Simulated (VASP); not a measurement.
# AgOsW3 (Pm-3m) in VASP: further runs

One crystal, AgOsW3, is run at these levels: PBE; tasks: single point, relaxation of cell and atoms.

Everything below comes from runs of VASP 6.6.1. Logs are shortened: lines on timing, memory, paths and dates and some standing lists are left out, and cuts for length are marked.

## 1. The cell of the first run

Symmetry: Pm-3m, No. 221, cubic system. Conventional cell: a = 4.743 Å, b = 4.743 Å, c = 4.743 Å, α = 90.00°, β = 90.00°, γ = 90.00°. Ag (site symmetry m-3m) is surrounded by 12 W at 3.35 Å. Os (site symmetry m-3m) has 6 W at 2.37 Å as nearest neighbours. Around W (site symmetry 4/mmm) lie 2 Os at 2.37 Å.

The cell was built by a generator and needn't be a form met in nature.

## 2. Single point, PBE (species swapped into the EuBPd3 type (Pm-3m, No. 221))

INCAR reads:

```
PREC     = Accurate       # precision mode
ENCUT    = 520            # plane-wave cutoff, eV
EDIFF    = 1E-7           # SCF threshold, eV
ISMEAR   = 0              # smearing method
SIGMA    = 0.1            # smearing width, eV
LREAL    = F              # projectors in reciprocal space
LASPH    = T              # aspherical terms in the spheres
NELM     = 100            # most SCF steps
ALGO     = Fast           # electronic algorithm
ISIF     = 2              # what is computed and relaxed
LWAVE    = F              # write WAVECAR
LCHARG   = F              # write CHGCAR
GGA      = PE             # functional
NBANDS   = 38             # bands
```

KPOINTS reads:

```
Automatic mesh
0
Gamma
  8 8 8
```

POSCAR reads:

```
AgOsW3
1.0
    4.7434895275      0.0000000000      0.0000000000
    0.0000000000      4.7434895275      0.0000000000
    0.0000000000      0.0000000000      4.7434895275
Ag Os W
1 1 3
Direct
    0.0000000000      0.0000000000      0.0000000000
    0.5000000000      0.5000000000      0.5000000000
    0.0000000000      0.5000000000      0.5000000000
    0.5000000000      0.0000000000      0.5000000000
    0.5000000000      0.5000000000      0.0000000000
```

Potentials or basis: VASP PAW PBE potentials, release 64 (Ag, Os, W_sv).

Run with:

```sh
> cat potpaw_PBE.64/Ag/POTCAR potpaw_PBE.64/Os/POTCAR potpaw_PBE.64/W_sv/POTCAR > POTCAR
> mpirun -np 1 vasp_std > vasp.out
```

OUTCAR:

```text
PREC = Accurate
   ENCUT = 520
   EDIFF = 1E-7
   ISMEAR = 0
   LREAL = F
   LASPH = T
   NELM = 100
   ISIF = 2
   GGA = PE

 ion  position               nearest neighbor table
   1  0.000  0.000  0.000-   3 3.35   4 3.35   5 3.35   3 3.35   4 3.35   3 3.35   5 3.35   3 3.35
                             4 3.35   5 3.35   4 3.35   5 3.35
   2  0.500  0.500  0.500-   3 2.37   4 2.37   5 2.37   5 2.37   4 2.37   3 2.37
   3  0.000  0.500  0.500-   2 2.37   2 2.37   4 3.35   5 3.35   1 3.35   5 3.35   1 3.35   4 3.35
                             1 3.35   1 3.35   4 3.35   5 3.35   5 3.35   4 3.35
   4  0.500  0.000  0.500-   2 2.37   2 2.37   3 3.35   5 3.35   1 3.35   5 3.35   1 3.35   3 3.35
                             5 3.35   5 3.35   1 3.35   3 3.35   1 3.35   3 3.35
   5  0.500  0.500  0.000-   2 2.37   2 2.37   3 3.35   4 3.35   1 3.35   3 3.35   4 3.35   1 3.35
                             4 3.35   4 3.35   1 3.35   3 3.35   3 3.35   1 3.35

  LATTYP: Found a simple cubic cell.
 ALAT       =     4.7434895275

  Lattice vectors:

 A1 = (   4.7434895275,   0.0000000000,   0.0000000000)
 A2 = (   0.0000000000,   4.7434895275,   0.0000000000)
 A3 = (   0.0000000000,   0.0000000000,   4.7434895275)

Analysis of symmetry for initial positions (statically):
=====================================================================
 Subroutine PRICEL returns:
 Original cell was already a primitive cell.

 Routine SETGRP: Setting up the symmetry group for a
 simple cubic supercell.

 Subroutine GETGRP returns: Found 48 space group operations
 (whereof 48 operations were pure point group operations)
 out of a pool of 48 trial point group operations.

The static configuration has the point symmetry O_h .

Analysis of symmetry for dynamics (positions and initial velocities):
=====================================================================
 Subroutine PRICEL returns:
 Original cell was already a primitive cell.

 Routine SETGRP: Setting up the symmetry group for a
 simple cubic supercell.

 Subroutine GETGRP returns: Found 48 space group operations
 (whereof 48 operations were pure point group operations)
 out of a pool of 48 trial point group operations.

The dynamic configuration has the point symmetry O_h .

 Subroutine INISYM returns: Found 48 space group operations
 (whereof 48 operations are pure point group operations),
 and found     1 'primitive' translations

[... 104 lines left out ...]
   IBRION =     -1    ionic relax: 0-MD 1-quasi-New 2-CG
   NFREE  =      0    steps in history (QN), initial steepest desc. (CG)
   ISIF   =      2    stress and relaxation
   ISYM   =      2    0-nonsym 1-usesym 2-fastsym
   POTIM  = 0.5000    time-step for ionic-motion
   TEBEG  =    0.0;   TEEND  =   0.0 temperature during run
   PSTRESS=    0.0 pullay stress
   NELECT =      61.0000    total number of electrons
   NUPDOWN=      -1.0000    fix difference up-down
   EMIN   =  10.00;   EMAX   =-10.00  energy-range for DOS
   EFERMI =   0.00;   METHOD = LEGACY
   ISMEAR =     0;   SIGMA  =   0.10  broadening in eV -4-tet -1-fermi 0-gaus
   EFERMI_NEDOS =   21; number of points for ismear=-14 and -15
   IALGO  =     68    algorithm
   IMIX   =      4    mixing-type and parameters
     AMIX     =   0.40;   BMIX     =  1.00
     AMIX_MAG =   1.60;   BMIX_MAG =  1.00
  volume/ion in A,a.u.               =      21.35       144.05
  Fermi-wavevector in a.u.,A,eV,Ry     =   1.358585  2.567353 25.112999  1.845753
  Thomas-Fermi vector in A             =   2.485406
   LORBIT       =      0    0 simple, 1 ext, 2 COOP (PROOUT), +10 PAW based schemes
   GGA     = PE    functional components
   LHFCALC =     F    Hartree Fock is set to
   AEXX    =    0.0000 exact exchange contribution
   IVDW    =     0    specifies the selected vdW correction
   LEPSILON=     F    determine dielectric tensor
   LRPA    =     F    only Hartree local field effects (RPA)
 non-spin polarized calculation
 RMM-DIIS sequential band-by-band and
 Gauss-broadening in eV      SIGMA  =   0.10
  energy-cutoff  :      520.00
  volume of cell :      106.73
 maximum number of plane-waves:      2897
 NGX is ok and might be reduce to    36
   NGX = 17   NGY = 17   NGZ = 17

 number of electron      61.0000008 magnetization

 Free energy of the ion-electron system (eV)
  ---------------------------------------------------
  ext. energy  EPLUGINS =         0.00000000
  ---------------------------------------------------
  free energy    TOTEN  =       -42.92890131 eV

  energy without entropy =      -42.91125590  energy(sigma->0) =      -42.92007861

 E-fermi :   6.7314     XC(G=0): -11.5219

 val. band max:        6.7241053253   @ k =   0.5000   0.1250   0.1250
 cond. band min:       6.7666334986   @ k =   0.1250   0.0000   0.0000
 fundamental gap:      0.0425281732
 Fermi energy:         6.7313629214

 k-point     1 :       0.0000    0.0000    0.0000
  band No.  band energies     occupation
      1     -67.8394      2.00000
      2     -67.8280      2.00000
      3     -67.8280      2.00000
      4     -32.0851      2.00000
      5     -32.0851      2.00000
      6     -32.0851      2.00000
[... 973 lines left out ...]
     37       8.2321      0.00000
     38       9.1435      0.00000

 [... further k-points ...]

------------------------ aborting loop because EDIFF is reached ----------------------------------------

  FORCE on cell =-STRESS in cart. coord.  units (eV):
  Direction    XX          YY          ZZ          XY          YZ          ZX
  --------------------------------------------------------------------------------------
  -------------------------------------------------------------------------------------
  Total        0.8434093      0.8434093      0.8434093      0.0000000     -0.0000000      0.0000000
  in kB       12.6606251     12.6606251     12.6606251      0.0000000     -0.0000000      0.0000000
  external PRESSURE =      12.6606251 kB  Pullay stress =       0.0000000 kB

 VOLUME and BASIS-vectors are now :
 -----------------------------------------------------------------------------
  energy-cutoff  :      520.00
  volume of cell :      106.73
      direct lattice vectors                 reciprocal lattice vectors
     4.743489528  0.000000000  0.000000000     0.210815265  0.000000000  0.000000000
     0.000000000  4.743489528  0.000000000     0.000000000  0.210815265  0.000000000
     0.000000000  0.000000000  4.743489528     0.000000000  0.000000000  0.210815265

 POSITION                                       TOTAL-FORCE (eV/Angst)
 -----------------------------------------------------------------------------------
      0.00000      0.00000      0.00000         0.000000      0.000000      0.000000
      2.37174      2.37174      2.37174         0.000000      0.000000      0.000000
      0.00000      2.37174      2.37174         0.000000      0.000000      0.000000
      2.37174      0.00000      2.37174         0.000000      0.000000      0.000000
      2.37174      2.37174      0.00000         0.000000      0.000000      0.000000
 -----------------------------------------------------------------------------------
    total drift:                                0.000000      0.000000      0.000000

  FREE ENERGIE OF THE ION-ELECTRON SYSTEM (eV)
  ---------------------------------------------------
  free  energy   TOTEN  =       -42.9289013142 eV

  energy  without entropy=      -42.9112558988  energy(sigma->0) =      -42.92007861
```

stdout:

```text
POSCAR found type information on POSCAR AgOsW
 POSCAR found :  3 types and       5 ions
 scaLAPACK will be used
 LDA part: xc-table for (Slater+PW92), standard interpolation
 POSCAR, INCAR and KPOINTS ok, starting setup
 FFT: planning ... GRIDC
 FFT: planning ... GRID_SOFT
 FFT: planning ... GRID
 WAVECAR not read
 entering main loop
WARNING in EDDRMM: call to ZHEGV failed, returncode =   8  4     38
```

Run time: 85 s. Hardware: 1 thread of Intel Xeon 6975P-C (Granite Rapids), shared host; peak memory 0.29 GiB.

What came out:

```yaml
Free_energy: -42.9289 eV
Pressure: 1.3 GPa
Band_gap_on_the_k_mesh: none (metal or under the smearing width)
```

Levels at points of the mesh, in eV from the Fermi level:
| k point | band 27 | band 28 | band 29 | band 30 | band 31 | band 32 | band 33 | band 34 | band 35 | band 36 |
| --- | --- | --- | --- | --- | --- | --- | --- | --- | --- | --- |
| (0.00, 0.00, 0.00) | 0.57 | 0.57 | 0.57 | 0.71 | 0.71 | 0.71 | 2.00 | 2.00 | 2.00 | 2.03 |
| (0.50, 0.00, 0.00) | -1.34 | -0.87 | -0.62 | -0.26 | -0.26 | 0.28 | 0.33 | 0.46 | 2.00 | 2.72 |
| (0.50, 0.50, 0.00) | -1.60 | -1.48 | -1.48 | -1.45 | -0.37 | -0.37 | 0.09 | 0.39 | 0.91 | 1.02 |
| (0.50, 0.50, 0.50) | -2.35 | -1.15 | -1.15 | -1.15 | -0.02 | -0.02 | -0.02 | 1.01 | 1.01 | 1.01 |

Spin-orbit coupling is left out, which matters for the levels of Os, W.

## 3. Relaxation of cell and atoms, PBE (species swapped into the EuBPd3 type (Pm-3m, No. 221))

INCAR reads:

```
PREC = Accurate
ENCUT = 600
EDIFF = 1E-6
ISMEAR = 0
SIGMA = 0.1
LREAL = F
LASPH = T
NELM = 80
ALGO = Fast
ISIF = 3
LWAVE = F
LCHARG = F
GGA = PE
IBRION = 2
NSW = 100
EDIFFG = -0.01
```

KPOINTS is that of step 2.

Changes to POSCAR since step 2:

```diff
@@ -2,5 +2,5 @@
 1.0
-    4.7434895275      0.0000000000      0.0000000000
-    0.0000000000      4.7434895275      0.0000000000
-    0.0000000000      0.0000000000      4.7434895275
+    4.7444541442      0.0000000000      0.0000000000
+    0.0000000000      4.7444541442      0.0000000000
+    0.0000000000      0.0000000000      4.7444541442
 Ag Os W
```

Potentials or basis: VASP PAW PBE potentials, release 64 (Ag, Os, W_sv).

Run with:

```sh
> cat potpaw_PBE.64/Ag/POTCAR potpaw_PBE.64/Os/POTCAR potpaw_PBE.64/W_sv/POTCAR > POTCAR
> mpirun -np 1 vasp_std > vasp.out
```

Run time: 3.8 min. Hardware: 1 thread of Intel Xeon 6975P-C (Granite Rapids), shared host; peak memory 0.37 GiB.

The run converged. Its results:

| Quantity | Value |
| --- | --- |
| Free energy | -42.9316 eV |
| Relaxed volume | 21.52 Å³/atom |
| Relaxed cell | a = 4.756 Å, b = 4.756 Å, c = 4.756 Å, α = 90.00°, β = 90.00°, γ = 90.00° |
| Space group after relaxing (to 0.05 Å) | Pm-3m (No. 221) |
| Energy gained by relaxing | 0.6 meV/atom |
| Ionic steps | 3 |
| Pressure after relaxing | 0.0 GPa |
| Band gap on the k mesh | none (metal or under the smearing width) |

Step by step:
| step | energy change (eV) | largest force (eV/Å) | pressure (GPa) | volume (Å³) |
| --- | --- | --- | --- | --- |
| 1 | 0.0000 | 0.0000 | 1.20 | 106.80 |
| 2 | 0.0103 | 0.0000 | -2.43 | 109.29 |
| 3 | -0.0029 | 0.0000 | 0.00 | 107.59 |

Final structure:
```
Ag Os W
1.0
     4.75610    0.00000    0.00000
     0.00000    4.75610    0.00000
     0.00000    0.00000    4.75610
Ag Os W
1 1 3
Direct
  0.00000 0.00000 0.00000
  0.50000 0.50000 0.50000
  0.00000 0.50000 0.50000
  0.50000 0.00000 0.50000
  0.50000 0.50000 0.00000
```

Levels at points of the mesh, in eV from the Fermi level:
```tsv
k point	band 29	band 30	band 31	band 32	band 33	band 34
(0.00, 0.00, 0.00)	0.56	0.71	0.71	0.71	1.98	1.98
(0.50, 0.00, 0.00)	-0.61	-0.25	-0.25	0.27	0.32	0.45
(0.50, 0.50, 0.00)	-1.47	-1.44	-0.37	-0.37	0.10	0.38
(0.50, 0.50, 0.50)	-1.13	-1.13	-0.02	-0.02	-0.02	1.01
```

The run has no spin-orbit coupling, so splittings on Os, W are missing.

## 4. Single point, PBE (species swapped into the EuBPd3 type (Pm-3m, No. 221))

INCAR reads:

```
PREC = Accurate
ENCUT = 520
EDIFF = 1E-6
ISMEAR = 0
SIGMA = 0.1
LREAL = F
LASPH = T
NELM = 80
ALGO = Normal
ISIF = 2
LWAVE = F
LCHARG = F
GGA = PE
NBANDS = 38
```

KPOINTS reads:

```
Automatic mesh
0
Gamma
  4 4 4
```

Changes to POSCAR since step 3:

```diff
@@ -2,5 +2,5 @@
 1.0
-    4.7444541442      0.0000000000      0.0000000000
-    0.0000000000      4.7444541442      0.0000000000
-    0.0000000000      0.0000000000      4.7444541442
+    4.2706336100      0.0000000000      0.0000000000
+    0.0000000000      4.2706336100      0.0000000000
+    0.0000000000      0.0000000000      4.2706336100
 Ag Os W
```

Run with:

```sh
> cat potpaw_PBE.64/Ag/POTCAR potpaw_PBE.64/Os/POTCAR potpaw_PBE.64/W_sv/POTCAR > POTCAR
> mpirun -np 1 vasp_std > vasp.out
```

It took 13 s on 1 thread of Intel Xeon 6975P-C (Granite Rapids), shared host; peak memory 0.19 GiB.

Results (log left out):

| Item | Value |
| --- | --- |
| Free energy | -35.5110 eV |
| Pressure | 106.4 GPa |
| Band gap on the k mesh | none (metal or under the smearing width) |

Levels at points of the mesh, in eV from the Fermi level:
```csv
k point,band 27,band 28,band 29,band 30,band 31,band 32,band 33,band 34
"(0.00, 0.00, 0.00)",1.01,1.01,1.01,1.07,1.07,1.07,3.07,3.07
"(0.50, 0.00, 0.00)",-1.83,-0.79,-0.59,-0.59,-0.06,0.47,0.64,1.20
"(0.50, 0.50, 0.00)",-2.31,-2.31,-2.31,-1.64,-0.19,0.05,0.05,0.65
"(0.50, 0.50, 0.50)",-1.98,-1.98,-1.98,-0.90,0.48,0.48,0.48,0.65
```

Caveat: the k mesh is coarse (spacing up to 0.37 Å⁻¹), so the values aren't converged; the pressure on the cell as given is tens of GPa.

## 5. Single point, PBE (species swapped into the EuBPd3 type (Pm-3m, No. 221))

INCAR reads:

```
SYSTEM = AgOsW3
PREC = Accurate
ENCUT = 520
EDIFF = 1E-6
ISMEAR = 0
SIGMA = 0.1
LREAL = .False.
LASPH = .True.
NELM = 100
ALGO = Normal
ISIF = 2
LWAVE = .False.
LCHARG = .False.
GGA = PE
NBANDS = 38
```

KPOINTS reads:

```
regular mesh
0
Gamma
  4 4 4
  0 0 0
```

Changes to POSCAR since step 4:

```diff
@@ -2,5 +2,5 @@
 1.0
-    4.2706336100      0.0000000000      0.0000000000
-    0.0000000000      4.2706336100      0.0000000000
-    0.0000000000      0.0000000000      4.2706336100
+    4.7444541442      0.0000000000      0.0000000000
+    0.0000000000      4.7444541442      0.0000000000
+    0.0000000000      0.0000000000      4.7444541442
 Ag Os W
```

Run with:

```sh
> cat potpaw_PBE.64/Ag/POTCAR potpaw_PBE.64/Os/POTCAR potpaw_PBE.64/W_sv/POTCAR > POTCAR
> mpirun -np 1 vasp_std > vasp.out
```

Wall time 20 s (1 thread of Intel Xeon 6975P-C (Granite Rapids), shared host); peak memory 0.22 GiB.

The run converged. Its results:

| Property | Result |
| --- | --- |
| Free energy | -42.9742 eV |
| Pressure | 1.3 GPa |
| Band gap on the k mesh | none (metal or under the smearing width) |

Levels at points of the mesh, in eV from the Fermi level:
| k point | band 27 | band 28 | band 29 | band 30 | band 31 | band 32 | band 33 | band 34 |
| --- | --- | --- | --- | --- | --- | --- | --- | --- |
| (0.00, 0.00, 0.00) | 0.64 | 0.64 | 0.64 | 0.77 | 0.77 | 0.77 | 2.09 | 2.09 |
| (0.50, 0.00, 0.00) | -1.27 | -0.77 | -0.55 | -0.19 | -0.19 | 0.35 | 0.39 | 0.53 |
| (0.50, 0.50, 0.00) | -1.53 | -1.41 | -1.41 | -1.38 | -0.27 | -0.27 | 0.18 | 0.46 |
| (0.50, 0.50, 0.50) | -2.25 | -1.07 | -1.07 | -1.07 | 0.08 | 0.08 | 0.08 | 1.07 |

The run has no spin-orbit coupling, so splittings on Os, W are missing.

## 6. Relaxation of cell and atoms, PBE (species swapped into the EuBPd3 type (Pm-3m, No. 221))

INCAR reads:

```
SYSTEM = AgOsW3
PREC = Accurate ; ENCUT = 600
EDIFF = 1E-7 ; ISMEAR = 0
SIGMA = 0.1 ; LREAL = .False.
LASPH = .True. ; NELM = 80
ALGO = Fast ; ISIF = 3
LWAVE = .False. ; LCHARG = .False.
GGA = PE ; IBRION = 2
NSW = 90 ; EDIFFG = -0.04
```

KPOINTS reads:

```
Automatic mesh
0
Gamma
  4 4 4
  0 0 0
```

Changes to POSCAR since step 5:

```diff
@@ -2,5 +2,5 @@
 1.0
-    4.7444541442      0.0000000000      0.0000000000
-    0.0000000000      4.7444541442      0.0000000000
-    0.0000000000      0.0000000000      4.7444541442
+    4.2706336100      0.0000000000      0.0000000000
+    0.0000000000      4.2706336100      0.0000000000
+    0.0000000000      0.0000000000      4.2706336100
 Ag Os W
```

Potentials or basis: VASP PAW PBE potentials, release 64 (Ag, Os, W_sv).

Run with:

```sh
> cat potpaw_PBE.64/Ag/POTCAR potpaw_PBE.64/Os/POTCAR potpaw_PBE.64/W_sv/POTCAR > POTCAR
> mpirun -np 1 vasp_std > vasp.out
```

Wall time 6.3 min (1 thread of Intel Xeon 6975P-C (Granite Rapids), shared host); peak memory 0.23 GiB.

It converged, with:

| Item | Value |
| --- | --- |
| Free energy | -42.9650 eV |
| Relaxed volume | 21.54 Å³/atom |
| Relaxed cell | a = 4.758 Å, b = 4.758 Å, c = 4.758 Å, α = 90.00°, β = 90.00°, γ = 90.00° |
| Space group after relaxing (to 0.05 Å) | Pm-3m (No. 221) |
| Energy gained by relaxing | 1490.8 meV/atom |
| Ionic steps | 7 |
| Pressure after relaxing | -0.1 GPa |
| Band gap on the k mesh | none (metal or under the smearing width) |

The path:
```tsv
step	energy change (eV)	largest force (eV/Å)	pressure (GPa)	volume (Å³)
1	0.0000	0.0000	106.44	77.89
2	12.5887	0.0000	-8.74	262.48
3	5.9758	0.0000	-21.33	209.66
4	-2.3672	0.0000	-24.79	153.60
5	-7.3096	0.0000	-5.33	111.50
6	-7.4417	0.0000	2.53	106.02
7	-7.4541	0.0000	-0.11	107.71
```

Final structure:
```xyz
5
Lattice="4.7579 0.0000 0.0000 0.0000 4.7579 0.0000 0.0000 0.0000 4.7579" Properties=species:S:1:pos:R:3 pbc="T T T"
Ag    0.0000    0.0000    0.0000
Os    2.3789    2.3789    2.3789
W     0.0000    2.3789    2.3789
W     2.3789    0.0000    2.3789
W     2.3789    2.3789    0.0000
```

Levels at points of the mesh, in eV from the Fermi level:
```csv
k point,band 26,band 27,band 28,band 29,band 30,band 31,band 32,band 33,band 34,band 35
"(0.00, 0.00, 0.00)",-1.39,0.62,0.62,0.62,0.77,0.77,0.77,2.06,2.06,2.06
"(0.50, 0.00, 0.00)",-1.26,-1.26,-0.78,-0.55,-0.19,-0.19,0.34,0.39,0.52,2.06
"(0.50, 0.50, 0.00)",-2.16,-1.51,-1.39,-1.39,-1.36,-0.28,-0.28,0.18,0.45,0.96
"(0.50, 0.50, 0.50)",-2.25,-2.25,-1.06,-1.06,-1.06,0.07,0.07,0.07,1.08,1.08
```

Caveat: the k mesh is coarse (spacing up to 0.37 Å⁻¹), so the values aren't converged; the volume moved by over 15 % at a fixed basis, so the end points are rough.

## 7. Overview

| task | cell | k mesh | cutoff (eV) | mesh quality | gap on the mesh (eV) | pressure (GPa) | relaxed volume (Å³/atom) |
| --- | --- | --- | --- | --- | --- | --- | --- |
| single point | species swapped into the EuBPd3 type (Pm-3m, No. 221) | 8 × 8 × 8 | 520 | not flagged | none | 1.3 | - |
| relaxation of cell and atoms | relaxed from: species swapped into the EuBPd3 type (Pm-3m, No. 221) | 8 × 8 × 8 | 600 | not flagged | none | 0.0 | 21.52 |
| single point | species swapped into the EuBPd3 type (Pm-3m, No. 221) | 4 × 4 × 4 | 520 | coarse | none | 106.4 | - |
| single point | species swapped into the EuBPd3 type (Pm-3m, No. 221) | 4 × 4 × 4 | 520 | not flagged | none | 1.3 | - |
| relaxation of cell and atoms | relaxed from: species swapped into the EuBPd3 type (Pm-3m, No. 221) | 4 × 4 × 4 | 600 | coarse | none | -0.1 | 21.54 |

Alike in all rows: level PBE; potentials or basis VASP PAW PBE potentials, release 64 (Ag, Os, W_sv); no spin polarisation; smearing gaussian 0.1 eV.

Caveats: some runs use coarse meshes; the pressure on the cell as given is tens of GPa (some runs); the volume moved by over 15 % at a fixed basis, so the end points are rough (some runs).

Total energies depend on the potentials used, so only differences within one code and one set of settings carry meaning.
